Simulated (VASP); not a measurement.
Computed with PBE GGA, VASP's PBE PAW potentials (set 64) (plane waves; VASP 6.6.1).

Input for VASP

### KPOINTS
```
Automatic
0
G
 12 12 12
0 0 0
```

**INCAR**
```
SYSTEM=CuZn
PREC=Accurate; ENCUT=480; LREAL=.False.
LASPH=.True.
EDIFF=1E-7; NELM=100; ALGO=Normal
LMAXMIX=4
ISMEAR=1; SIGMA=0.1
GGA=PE
ISIF=2
LWAVE=.False.; LCHARG=.False.
```

File POSCAR:
```
CuZn
1
    2.9605579614     0.0000000000    -0.0000000000
   -0.0000000000     2.9605579614    -0.0000000000
    0.0000000000    -0.0000000000     2.9605579614
Zn Cu
1 1
Direct
  0.5000000000   0.5506661251   0.5000000000
  0.0000000000   0.0000000000   0.0000000000
```

POTCAR, in this order: Zn Cu (PBE.64 set). Program: vasp_std.

What VASP printed:

### OSZICAR
```
       N       E                     dE             d eps       ncg     rms          rms(c)
DAV:   1     0.109090157478E+03    0.10909E+03   -0.11047E+04  6096   0.239E+03
DAV:   2    -0.300676963300E+01   -0.11210E+03   -0.10931E+03  5915   0.322E+02
DAV:   3    -0.600261478116E+01   -0.29958E+01   -0.29878E+01  7203   0.715E+01
DAV:   4    -0.602395132173E+01   -0.21337E-01   -0.21333E-01  7007   0.528E+00
DAV:   5    -0.602421684178E+01   -0.26552E-03   -0.26552E-03  7575   0.632E-01    0.944E+00
DAV:   6    -0.588879732927E+01    0.13542E+00   -0.16998E+01  6346   0.108E+02    0.601E+00
DAV:   7    -0.496563477651E+01    0.92316E+00   -0.38390E+00  6184   0.104E+02    0.224E+00
DAV:   8    -0.496906173956E+01   -0.34270E-02   -0.20189E-01  8205   0.649E+00    0.128E+00
DAV:   9    -0.495946914948E+01    0.95926E-02   -0.22172E-02  7243   0.384E+00    0.574E-02
DAV:  10    -0.495948086297E+01   -0.11713E-04   -0.55814E-04  7190   0.347E-01    0.263E-02
DAV:  11    -0.495948154764E+01   -0.68467E-06   -0.21669E-05  8724   0.834E-02    0.133E-02
DAV:  12    -0.495948081807E+01    0.72957E-06   -0.97932E-07  8548   0.231E-02    0.444E-03
DAV:  13    -0.495948037665E+01    0.44142E-06   -0.51156E-07  7169   0.180E-02    0.179E-03
DAV:  14    -0.495948021301E+01    0.16363E-06   -0.15760E-07  3757   0.123E-02    0.215E-04
DAV:  15    -0.495948021859E+01   -0.55807E-08   -0.14130E-08  3514   0.185E-03
   1 F= -.49594802E+01 E0= -.49597249E+01  d E =0.734031E-03
```

File OUTCAR:
```
------------------------ aborting loop because EDIFF is reached ----------------------------------------
  FORCE on cell =-STRESS in cart. coord.  units (eV):
  Direction    XX          YY          ZZ          XY          YZ          ZX
  --------------------------------------------------------------------------------------
  Total        0.4116512      0.2076552      0.4116512      0.0000000     -0.0000000     -0.0000000
  in kB       25.4167077     12.8213178     25.4167077      0.0000000     -0.0000000     -0.0000000
  external PRESSURE =      21.2182444 kB  Pullay stress =       0.0000000 kB
  volume of cell :       25.95
      direct lattice vectors                 reciprocal lattice vectors
     2.960557961  0.000000000  0.000000000     0.337774167  0.000000000  0.000000000
     0.000000000  2.960557961  0.000000000     0.000000000  0.337774167  0.000000000
     0.000000000  0.000000000  2.960557961     0.000000000  0.000000000  0.337774167
 POSITION                                       TOTAL-FORCE (eV/Angst)
 -----------------------------------------------------------------------------------
      1.48028      1.63028      1.48028         0.000000     -0.663972     -0.000000
      0.00000      0.00000      0.00000        -0.000000      0.663972      0.000000
 -----------------------------------------------------------------------------------
    total drift:                                0.000000      0.000118      0.000008
  FREE ENERGIE OF THE ION-ELECTRON SYSTEM (eV)
  ---------------------------------------------------
  free  energy   TOTEN  =        -4.9594802186 eV

  energy  without entropy=       -4.9602142491  energy(sigma->0) =       -4.95972490
```
(Selected blocks of OUTCAR.)

The compound is CuZn in the CsCl type structure. This cell was strained or had an atom moved on purpose. The electron count is odd and the run is not spin-polarised, which forces a metal.
